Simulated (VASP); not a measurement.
From VASP inputs to the unnamed code: Ga2SbP (ordered alloy on zincblende lattice)

INCAR

```
SIGMA = 0.02
GGA = CA
ENCUT = 520
LWAVE = .FALSE.
NSW = 0
ISMEAR = -1
PREC = Accurate
NELM = 120
LCHARG = .FALSE.
ISIF = 2
LASPH = .TRUE.
IBRION = -1
LREAL = .FALSE.
NBANDS = 26
EDIFF = 1E-7
```

KPOINTS

```
KPOINTS created by Atomic Simulation Environment
0
Gamma
8 8 8
0 0 0
```

KPOINTS_OPT

```
special points
10
Reciprocal
0.0000000000 0.0000000000 0.0000000000 1
0.5000000000 0.0000000000 0.0000000000 1
0.5000000000 0.1874012787 -0.1874012787 1
0.8125987213 0.5000000000 0.1874012787 1
0.5000000000 0.5000000000 0.5000000000 1
0.3437006393 0.0000000000 -0.3437006393 1
0.6562993607 0.3437006393 0.0000000000 1
0.5000000000 0.5000000000 0.0000000000 1
0.6562993607 0.6562993607 0.1874012787 1
0.2000000000 0.2000000000 0.2000000000 1
```

POSCAR

```
P  Sb Ga
 1.0000000000000000
     2.0502117289315249    1.1836902936108049    6.7118848971852767
    -2.0502117289315249    1.1836902936108049    6.7118848971852767
     0.0000000000000000   -2.3673805871722262    6.7118848971939862
 P   Sb  Ga
   1   1   2
Cartesian
  0.0000000000000000  0.0000000000000153  0.0062491397877466
 -0.0000000000000001  0.0000000000247117 10.0759896922459440
  0.0000000000000001  0.0000000000312094 12.7253917398558940
  0.0000000000000000  0.0000000000057927  2.3619377905525272
```

VASP ran with the recommended LDA PAW datasets (36 valence electrons in the cell).

**Question.** Translate these files to an unnamed-code input.

**Answer.** 

```yaml
crystal:
  lattice:
    - [2.0502117289, 1.1836902936, 6.7118848972]
    - [-2.0502117289, 1.1836902936, 6.7118848972]
    - [0.0, -2.3673805872, 6.7118848972]
  atoms:
    - { symbol: P, position: [0.000310352, 0.000310352, 0.000310352] }
    - { symbol: Sb, position: [0.5004053678, 0.5004053678, 0.5004053678] }
    - { symbol: Ga, position: [0.631983014, 0.631983014, 0.631983014] }
    - { symbol: Ga, position: [0.1173012662, 0.1173012662, 0.1173012662] }
kpoints:
  mp_grid: { grid: [8, 8, 8] }
  band_path:
    path:
      - [0.0, 0.0, 0.0]
      - [0.5, 0.0, 0.0]
      - [0.5, 0.1874012787, -0.1874012787]
      - [0.8125987213, 0.5, 0.1874012787]
      - [0.5, 0.5, 0.5]
      - [0.3437006393, 0.0, -0.3437006393]
      - [0.6562993607, 0.3437006393, 0.0]
      - [0.5, 0.5, 0.0]
      - [0.6562993607, 0.6562993607, 0.1874012787]
      - [0.2, 0.2, 0.2]
    npoints: 1
hamiltonian:
  xc: lda
scf:
  occupations: { method: fermi_dirac, width: 0.02 }
  n_extra_bands: 5
output:
  forces: true
  stress: true
  eigenvalues: true
```

Other inputs would serve too.

```tsv
	VASP	unnamed code
gap between bands v and c	-0.13 eV (bands overlap: a metal)	-0.13 eV (bands overlap: a metal)
least direct gap	0.00 eV	0.00 eV
pressure	-2.2 GPa	-2.4 GPa
largest force	0.04 eV/Å	0.03 eV/Å
```

Datasets and cutoffs are each program's own. VASP's cell holds 36 valence electrons and the unnamed code's 46. LDA means the Perdew–Zunger form with relativistic exchange in VASP and the Perdew–Wang form in the unnamed code. The unnamed code's stress includes a Pulay correction; VASP's doesn't.

Timing: the LDA single point behind this (4 atoms in its input) took 5.4 min (wall time) on one MPI rank of Intel Xeon Platinum 8488C. Launch command: `mpirun -np 1 vasp_std`. The host was shared, so the time is rough.
